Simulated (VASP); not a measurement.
# RbSrBr3 (Pm-3m) in VASP: notebook

RbSrBr3 is run at these levels: r2SCAN+rVV10; tasks: single point, relaxation of cell and atoms.

Program: VASP 6.6.1. These are calculated values, not measurements. Logs are shortened: lines on timing, memory, paths and dates and some standing lists are left out, and cuts for length are marked.

## 1. The cell of the first run

Symmetry: Pm-3m, No. 221, cubic system. Conventional cell: a = 5.897 Å, b = 5.897 Å, c = 5.897 Å, α = 90.00°, β = 90.00°, γ = 90.00°. Rb (site symmetry m-3m) has 12 Br at 4.17 Å and 8 Sr at 5.11 Å within 5.5 Å. Within 3.9 Å of Sr (site symmetry m-3m) lie 6 Br at 2.95 Å. Within 3.9 Å of Br (site symmetry 4/mmm) lie 2 Sr at 2.95 Å.

## 2. Single point, r2SCAN+rVV10

POSCAR reads:

```
RbSrBr3
1.0
    5.8974259841      0.0000000000      0.0000000000
    0.0000000000      5.8974259841      0.0000000000
    0.0000000000      0.0000000000      5.8974259841
Rb Sr Br
1 1 3
Direct
    0.0000000000      0.0000000000      0.0000000000
    0.5000000000      0.5000000000      0.5000000000
    0.5000000000      0.5000000000      0.0000000000
    0.5000000000      0.0000000000      0.5000000000
    0.0000000000      0.5000000000      0.5000000000
```

INCAR.step1 reads:

```
SYSTEM = RbSrBr3
ALGO = Normal
EDIFF = 1E-4
ENCUT = 520
GGA = PE
ISMEAR = -1
LASPH = .True.
LCHARG = .False.
LREAL = .False.
LWAVE = .True.
NBANDS = 28
NELM = 100
PREC = Accurate
SIGMA = 0.03
```

INCAR.step2 reads:

```
SYSTEM = RbSrBr3
ALGO = Normal
BPARAM = 11.95
CPARAM = 0.0093
EDIFF = 1E-6
ENCUT = 520
ISIF = 2
ISMEAR = -1
ISTART = 1
IVDW_NL = 2
LASPH = .True.
LCHARG = .False.
LMIXTAU = .True.
LREAL = .False.
LUSE_VDW = .True.
LWAVE = .False.
METAGGA = R2SCAN
NBANDS = 28
NELM = 100
PREC = Accurate
SIGMA = 0.03
```

KPOINTS reads:

```
k-points
0
Gamma
  4 4 4
  0 0 0
```

Potentials or basis: VASP PAW PBE potentials, release 64 (Rb_sv, Sr_sv, Br).

The run is started by

```sh
$ cat potpaw_PBE.64/Rb_sv/POTCAR potpaw_PBE.64/Sr_sv/POTCAR potpaw_PBE.64/Br/POTCAR > POTCAR
$ cp INCAR.step1 INCAR
$ mpirun -np 1 vasp_std > vasp.out
$ cp INCAR.step2 INCAR
$ mpirun -np 1 vasp_std > vasp.out
```

OUTCAR:

```text
SYSTEM = RbSrBr3
   BPARAM = 11.95
   EDIFF = 1E-6
   ENCUT = 520
   ISIF = 2
   ISMEAR = -1
   ISTART = 1
   IVDW_NL = 2
   LASPH = .True.
   LREAL = .False.
   METAGGA = R2SCAN
   NELM = 100
   PREC = Accurate

 ion  position               nearest neighbor table
   1  0.000  0.000  0.000-   3 4.17   4 4.17   5 4.17   4 4.17   5 4.17   3 4.17   5 4.17   5 4.17
                             3 4.17   4 4.17   4 4.17   3 4.17   2 5.11   2 5.11   2 5.11   2 5.11
   2  0.500  0.500  0.500-   3 2.95   4 2.95   5 2.95   3 2.95   4 2.95   5 2.95   1 5.11   1 5.11
                             1 5.11   1 5.11   1 5.11   1 5.11   1 5.11   1 5.11
   3  0.500  0.500  0.000-   2 2.95   2 2.95   1 4.17   1 4.17   1 4.17   1 4.17
   4  0.500  0.000  0.500-   2 2.95   2 2.95   1 4.17   1 4.17   1 4.17   1 4.17
   5  0.000  0.500  0.500-   2 2.95   2 2.95   1 4.17   1 4.17   1 4.17   1 4.17

  LATTYP: Found a simple cubic cell.
 ALAT       =     5.8974259841

  Lattice vectors:

 A1 = (   5.8974259841,   0.0000000000,   0.0000000000)
 A2 = (   0.0000000000,   5.8974259841,   0.0000000000)
 A3 = (   0.0000000000,   0.0000000000,   5.8974259841)

Analysis of symmetry for initial positions (statically):
=====================================================================
 Subroutine PRICEL returns:
 Original cell was already a primitive cell.

 Routine SETGRP: Setting up the symmetry group for a
 simple cubic supercell.

 Subroutine GETGRP returns: Found 48 space group operations
 (whereof 48 operations were pure point group operations)
 out of a pool of 48 trial point group operations.

The static configuration has the point symmetry O_h .

Analysis of symmetry for dynamics (positions and initial velocities):
=====================================================================
 Subroutine PRICEL returns:
 Original cell was already a primitive cell.

 Routine SETGRP: Setting up the symmetry group for a
 simple cubic supercell.

 Subroutine GETGRP returns: Found 48 space group operations
 (whereof 48 operations were pure point group operations)
 out of a pool of 48 trial point group operations.

The dynamic configuration has the point symmetry O_h .

 Subroutine INISYM returns: Found 48 space group operations
 (whereof 48 operations are pure point group operations),
 and found     1 'primitive' translations

----------------------------------------------------------------------------------------

                                     Primitive cell

  volume of cell :     205.1103

  direct lattice vectors                    reciprocal lattice vectors
     5.897425984  0.000000000  0.000000000     0.169565502  0.000000000  0.000000000
     0.000000000  5.897425984  0.000000000     0.000000000  0.169565502  0.000000000
     0.000000000  0.000000000  5.897425984     0.000000000  0.000000000  0.169565502

  length of vectors
     5.897425984  5.897425984  5.897425984     0.169565502  0.169565502  0.169565502

  position of ions in fractional coordinates (direct lattice)
     0.000000000  0.000000000  0.000000000
     0.500000000  0.500000000  0.500000000
     0.500000000  0.500000000  0.000000000
     0.500000000  0.000000000  0.500000000
     0.000000000  0.500000000  0.500000000

  ion indices of the primitive-cell ions
   primitive index   ion index
                 1           1
                 2           2
                 3           3
                 4           4
                 5           5

----------------------------------------------------------------------------------------

 KPOINTS: k-points

Automatic generation of k-mesh.
 Grid dimensions read from file:
 generate k-points for:    4    4    4

 Generating k-lattice:

  Cartesian coordinates                     Fractional coordinates (reciprocal lattice)
     0.042391376  0.000000000  0.000000000     0.250000000  0.000000000  0.000000000
     0.000000000  0.042391376  0.000000000     0.000000000  0.250000000  0.000000000
     0.000000000  0.000000000  0.042391376     0.000000000  0.000000000  0.250000000

  Length of vectors
     0.042391376  0.042391376  0.042391376

  Shift w.r.t. Gamma in fractional coordinates (k-lattice)
     0.000000000  0.000000000  0.000000000

 Subroutine IBZKPT returns following result:
 ===========================================

 Found     10 irreducible k-points:

 Following reciprocal coordinates:
            Coordinates               Weight
  0.000000  0.000000  0.000000      1.000000
  0.250000  0.000000  0.000000      6.000000
  0.500000  0.000000  0.000000      3.000000
  0.250000  0.250000  0.000000     12.000000
  0.500000  0.250000  0.000000     12.000000
  0.500000  0.500000  0.000000      3.000000
  0.250000  0.250000  0.250000      8.000000
  0.500000  0.250000  0.250000     12.000000
  0.500000  0.500000  0.250000      6.000000
  0.500000  0.500000  0.500000      1.000000
   k-points           NKPTS =     10   k-points in BZ     NKDIM =     10   number of bands    NBANDS=     28
   number of dos      NEDOS =    301   number of ions     NIONS =      5
   total plane-waves  NPLWV = 110592
   dimension x,y,z NGX =    48 NGY =   48 NGZ =   48
   dimension x,y,z NGXF=    96 NGYF=   96 NGZF=   96
   ions per type =               1   1   3
   NGX,Y,Z   is equivalent  to a cutoff of  13.53, 13.53, 13.53 a.u.
   NGXF,Y,Z  is equivalent  to a cutoff of  27.06, 27.06, 27.06 a.u.
 SYSTEM =  RbSrBr3
   PREC   = accura    normal or accurate (medium, high low for compatibility)
   ISTART =      1    job   : 0-new  1-cont  2-samecut
   ICHARG =      0    charge: 1-file 2-atom 10-const
   ISPIN  =      1    spin polarized calculation?
   LNONCOLLINEAR =      F non collinear calculations
   LSORBIT =      F    spin-orbit coupling
   LASPH  =      T    aspherical Exc in radial PAW
   ENCUT  =  520.0 eV  38.22 Ry    6.18 a.u.  10.97 10.97 10.97*2*pi/ulx,y,z
   NELM   =    100;   NELMIN=  2; NELMDL=  0     # of ELM steps
   EDIFF  = 0.1E-05   stopping-criterion for ELM
   LREAL  =      F    real-space projection
   EDIFFG = 0.1E-04   stopping-criterion for IOM
   NSW    =      0    number of steps for IOM
   IBRION =     -1    ionic relax: 0-MD 1-quasi-New 2-CG
   NFREE  =      0    steps in history (QN), initial steepest desc. (CG)
   ISIF   =      2    stress and relaxation
   ISYM   =      2    0-nonsym 1-usesym 2-fastsym
   POTIM  = 0.5000    time-step for ionic-motion
   TEBEG  =    0.0;   TEEND  =   0.0 temperature during run
   PSTRESS=    0.0 pullay stress
   NELECT =      40.0000    total number of electrons
   NUPDOWN=      -1.0000    fix difference up-down
   EMIN   =  10.00;   EMAX   =-10.00  energy-range for DOS
   EFERMI =   0.00;   METHOD = LEGACY
   ISMEAR =    -1;   SIGMA  =   0.03  broadening in eV -4-tet -1-fermi 0-gaus
   EFERMI_NEDOS =   21; number of points for ismear=-14 and -15
   IALGO  =     38    algorithm
   IMIX   =      4    mixing-type and parameters
     AMIX     =   0.40;   BMIX     =  1.00
     AMIX_MAG =   1.60;   BMIX_MAG =  1.00
  volume/ion in A,a.u.               =      41.02       276.83
  Fermi-wavevector in a.u.,A,eV,Ry     =   0.949363  1.794036 12.262798  0.901290
  Thomas-Fermi vector in A             =   2.077639
   LORBIT       =      0    0 simple, 1 ext, 2 COOP (PROOUT), +10 PAW based schemes
   METAGGA = R2SCAN    functional components
   LHFCALC =     F    Hartree Fock is set to
   AEXX    =    0.0000 exact exchange contribution
   IVDW_NL    =     2    kernel type
   BPARAM     =11.9500
   IVDW    =     0    specifies the selected vdW correction
   LEPSILON=     F    determine dielectric tensor
   LRPA    =     F    only Hartree local field effects (RPA)
 non-spin polarized calculation
  energy-cutoff  :      520.00
  volume of cell :      205.11
 maximum number of plane-waves:      5552
 NGX is ok and might be reduce to    48
   NGX = 21   NGY = 21   NGZ = 21

 number of electron      40.0000003 magnetization

 Free energy of the ion-electron system (eV)
  ---------------------------------------------------
  ext. energy  EPLUGINS =         0.00000000
  ---------------------------------------------------
  free energy    TOTEN  =       -78.53443920 eV

  energy without entropy =      -78.53443920  energy(sigma->0) =      -78.53443920

 E-fermi :  -1.0496     XC(G=0):  -7.6069

 val. band max:       -1.7383411484   @ k =   0.5000   0.5000   0.5000
 cond. band min:       2.7812709908   @ k =   0.0000   0.0000   0.0000
 fundamental gap:      4.5196121392
 Fermi energy:        -1.0495874034

 k-point     1 :       0.0000    0.0000    0.0000
  band No.  band energies     occupation
      1     -35.6853      2.00000
      2     -27.9572      2.00000
      3     -17.1793      2.00000
      4     -17.1793      2.00000
      5     -17.1793      2.00000
      6     -14.9861      2.00000
[... 20 lines left out ...]
     27       6.0747      0.00000
     28       6.0828      0.00000

 k-point     2 :       0.2500    0.0000    0.0000
  band No.  band energies     occupation
      1     -35.6852      2.00000
      2     -27.9571      2.00000
      3     -17.2768      2.00000
      4     -17.1788      2.00000
      5     -17.1788      2.00000
      6     -14.9347      2.00000
[... 20 lines left out ...]
     27       6.0818      0.00000
     28       6.0838      0.00000

 k-point     3 :       0.5000    0.0000    0.0000
  band No.  band energies     occupation
      1     -35.6851      2.00000
      2     -27.9570      2.00000
      3     -17.3636      2.00000
      4     -17.1784      2.00000
      5     -17.1784      2.00000
      6     -14.9174      2.00000
[... 20 lines left out ...]
     27       6.0789      0.00000
     28       6.2777      0.00000

 k-point     4 :       0.2500    0.2500    0.0000
  band No.  band energies     occupation
      1     -35.6851      2.00000
      2     -27.9571      2.00000
      3     -17.2772      2.00000
      4     -17.2753      2.00000
      5     -17.1784      2.00000
      6     -14.8721      2.00000
[... 144 lines left out ...]
     27       6.6081      0.00000
     28       6.6321      0.00000

 k-point     9 :       0.5000    0.5000    0.2500
  band No.  band energies     occupation
      1     -35.6847      2.00000
      2     -27.9569      2.00000
      3     -17.3619      2.00000
      4     -17.3619      2.00000
      5     -17.2746      2.00000
      6     -14.6575      2.00000
[... 20 lines left out ...]
     27       6.5188      0.00000
     28       7.0256      0.00000

 k-point    10 :       0.5000    0.5000    0.5000
  band No.  band energies     occupation
      1     -35.6846      2.00000
      2     -27.9568      2.00000
      3     -17.3613      2.00000
      4     -17.3613      2.00000
      5     -17.3613      2.00000
      6     -14.4841      2.00000
[... 20 lines left out ...]
     27       6.6261      0.00000
     28       7.5671      0.00000

------------------------ aborting loop because EDIFF is reached ----------------------------------------

  FORCE on cell =-STRESS in cart. coord.  units (eV):
  Direction    XX          YY          ZZ          XY          YZ          ZX
  --------------------------------------------------------------------------------------
  -------------------------------------------------------------------------------------
  Total        0.1353098      0.1353098      0.1353098     -0.0000000      0.0000000     -0.0000000
  in kB        1.0569447      1.0569447      1.0569447     -0.0000000      0.0000000     -0.0000000
  external PRESSURE =       1.0569447 kB  Pullay stress =       0.0000000 kB

 VOLUME and BASIS-vectors are now :
 -----------------------------------------------------------------------------
  energy-cutoff  :      520.00
  volume of cell :      205.11
      direct lattice vectors                 reciprocal lattice vectors
     5.897425984  0.000000000  0.000000000     0.169565502  0.000000000  0.000000000
     0.000000000  5.897425984  0.000000000     0.000000000  0.169565502  0.000000000
     0.000000000  0.000000000  5.897425984     0.000000000  0.000000000  0.169565502

 POSITION                                       TOTAL-FORCE (eV/Angst)
 -----------------------------------------------------------------------------------
      0.00000      0.00000      0.00000         0.000000      0.000000      0.000000
      2.94871      2.94871      2.94871         0.000000      0.000000      0.000000
      2.94871      2.94871      0.00000         0.000000      0.000000      0.000000
      2.94871      0.00000      2.94871         0.000000      0.000000      0.000000
      0.00000      2.94871      2.94871         0.000000      0.000000      0.000000
 -----------------------------------------------------------------------------------
    total drift:                                0.000000     -0.000000     -0.000000

  FREE ENERGIE OF THE ION-ELECTRON SYSTEM (eV)
  ---------------------------------------------------
  free  energy   TOTEN  =       -78.5344392032 eV

  energy  without entropy=      -78.5344392032  energy(sigma->0) =      -78.53443920
```

Wall time 3.1 min (1 thread of AMD EPYC 9R45 (Zen 5), shared host); peak memory 0.75 GiB.

What came out:

```
Free energy            : -78.5344 eV
Pressure               : 0.1 GPa
Band gap on the k mesh : 4.52 eV (least direct gap 4.76 eV)
```

Caveat: the PAW data sets were made with another functional, which shifts forces and pressure a little. A k mesh can miss the band edges.

## 3. Relaxation of cell and atoms, r2SCAN+rVV10

This run uses another cell than the first one, of 40.74 Å³/atom.

Changes to POSCAR since step 2:

```diff
@@ -2,5 +2,5 @@
 1.0
-    5.8974259841      0.0000000000      0.0000000000
-    0.0000000000      5.8974259841      0.0000000000
-    0.0000000000      0.0000000000      5.8974259841
+    5.8839084755      0.0000000000      0.0000000000
+    0.0000000000      5.8839084755      0.0000000000
+    0.0000000000      0.0000000000      5.8839084755
 Rb Sr Br
```

INCAR.step1 reads:

```
ALGO     = Normal         # electronic algorithm
EDIFF    = 1E-4           # SCF threshold, eV
ENCUT    = 600            # plane-wave cutoff, eV
GGA      = PE             # functional
ISMEAR   = -1             # smearing method
LASPH    = True           # aspherical terms in the spheres
LCHARG   = False          # write CHGCAR
LREAL    = False          # projectors in reciprocal space
LWAVE    = True           # write WAVECAR
NELM     = 100            # most SCF steps
PREC     = Accurate       # precision mode
SIGMA    = 0.03           # smearing width, eV
```

INCAR.step2 reads:

```
ALGO     = Normal         # electronic algorithm
BPARAM   = 11.95        
CPARAM   = 0.0093       
EDIFF    = 1E-6           # SCF threshold, eV
EDIFFG   = -0.01          # ionic threshold
ENCUT    = 600            # plane-wave cutoff, eV
IBRION   = 2              # ionic algorithm
ISIF     = 3              # what is computed and relaxed
ISMEAR   = -1             # smearing method
ISTART   = 1            
IVDW_NL  = 2            
LASPH    = True           # aspherical terms in the spheres
LCHARG   = False          # write CHGCAR
LMIXTAU  = True         
LREAL    = False          # projectors in reciprocal space
LUSE_VDW = True         
LWAVE    = False          # write WAVECAR
METAGGA  = R2SCAN         # meta-GGA
NELM     = 100            # most SCF steps
NSW      = 100            # ionic steps
PREC     = Accurate       # precision mode
SIGMA    = 0.03           # smearing width, eV
```

KPOINTS reads:

```
k-points
0
Gamma
  4 4 4
```

Potentials or basis: VASP PAW PBE potentials, release 64 (Rb_sv, Sr_sv, Br).

The run is started by

```sh
$ cat potpaw_PBE.64/Rb_sv/POTCAR potpaw_PBE.64/Sr_sv/POTCAR potpaw_PBE.64/Br/POTCAR > POTCAR
$ cp INCAR.step1 INCAR
$ mpirun -np 1 vasp_std > vasp.out
$ cp INCAR.step2 INCAR
$ mpirun -np 1 vasp_std > vasp.out
```

Wall time 9.6 min (1 thread of AMD EPYC 9R45 (Zen 5), shared host); peak memory 0.76 GiB.

Results (log left out):

```yaml
Free_energy: -78.5365 eV
Relaxed_volume: 41.24 Å³/atom
Relaxed_cell: a = 5.908 Å, b = 5.908 Å, c = 5.908 Å, α = 90.00°, β = 90.00°, γ = 90.00°
Space_group_after_relaxing_to_0.1_Å: Pm-3m (No. 221)
Energy_gained_by_relaxing: 0.4 meV/atom
Ionic_steps: 3
Pressure_after_relaxing: 0.0 GPa
Band_gap_on_the_k_mesh: 4.51 eV (least direct gap 4.75 eV)
```

The path:
| step | energy change (eV) | largest force (eV/Å) | pressure (GPa) | volume (Å³) |
| --- | --- | --- | --- | --- |
| 1 | 0.0000 | 0.0000 | 0.25 | 203.70 |
| 2 | -0.0018 | 0.0000 | 0.06 | 205.57 |
| 3 | -0.0019 | 0.0000 | 0.00 | 206.18 |

Final structure:
```
Rb Sr Br
1.0
     5.90769    0.00000    0.00000
     0.00000    5.90769    0.00000
     0.00000    0.00000    5.90769
Rb Sr Br
1 1 3
Direct
  0.00000 0.00000 0.00000
  0.50000 0.50000 0.50000
  0.50000 0.50000 0.00000
  0.50000 0.00000 0.50000
  0.00000 0.50000 0.50000
```

Levels at points of the mesh, in eV from the valence-band top:
```tsv
k point	band 17	band 18	band 19	band 20	band 21	band 22	band 23	band 24
(0.00, 0.00, 0.00)	-0.49	-0.24	-0.24	-0.24	4.51	5.75	5.75	5.75
(0.50, 0.00, 0.00)	-0.77	-0.60	-0.33	-0.33	5.97	6.26	6.31	7.07
(0.50, 0.50, 0.00)	-0.79	-0.73	-0.73	-0.01	7.08	7.16	7.16	7.42
(0.50, 0.50, 0.50)	-1.36	0.00	0.00	0.00	6.06	6.97	6.97	6.97
```

Caveat: the PAW data sets were made with another functional, which shifts forces and pressure a little.
